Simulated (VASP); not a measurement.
A convergence study with VASP on BaF2 (fluorite): one setting is varied, all else stays as given below, so the limit is that of these other settings. Each run relaxes cell and ions from the cell shown.

```
CELL_PARAMETERS angstrom
      0.00000     3.10000     3.10000
      3.10000     0.00000     3.10000
      3.10000     3.10000     0.00000
ATOMIC_POSITIONS crystal
  Ba 0.00000 0.00000 0.00000
  F  0.25000 0.25000 0.25000
  F  0.75000 0.75000 0.75000
```

The numbers are results of PBE GGA, VASP's PBE PAW potentials (set 64) (plane waves; VASP 6.6.1), not measurements. The tightest run used: 700 eV cut-off, 10×10×10 Γ-centred mesh, Gaussian smearing of 0.050 eV, potentials Ba_sv F.

Gaps are read on the run's mesh, which can miss a band edge.

```tsv
setting	relaxed volume (Å³/atom)	E (eV/atom)	gap on the mesh (eV)	irreducible k-points
2×2×2 mesh	20.779	-5.6946	6.603	3
3×3×3 mesh	20.618	-5.7108	6.664	4
4×4×4 mesh	20.619	-5.7110	6.606	8
```

Problem. These are the cheaper rows. Estimate the results at 10×10×10 mesh, and how far the last row shown lies from them.

Solution. 
```
quantity                  tightest run  last row shown is off by
------------------------  ------------  ------------------------
relaxed volume (Å³/atom)        20.619                     0.001
E (eV/atom)                    -5.7110                    0.0000
gap on the mesh (eV)             6.603                     0.003
```

Left out are rungs that failed or repeat a setting and relaxations that didn't move; long series are thinned to 24 rows.

The compound is BaF2 in the fluorite structure.
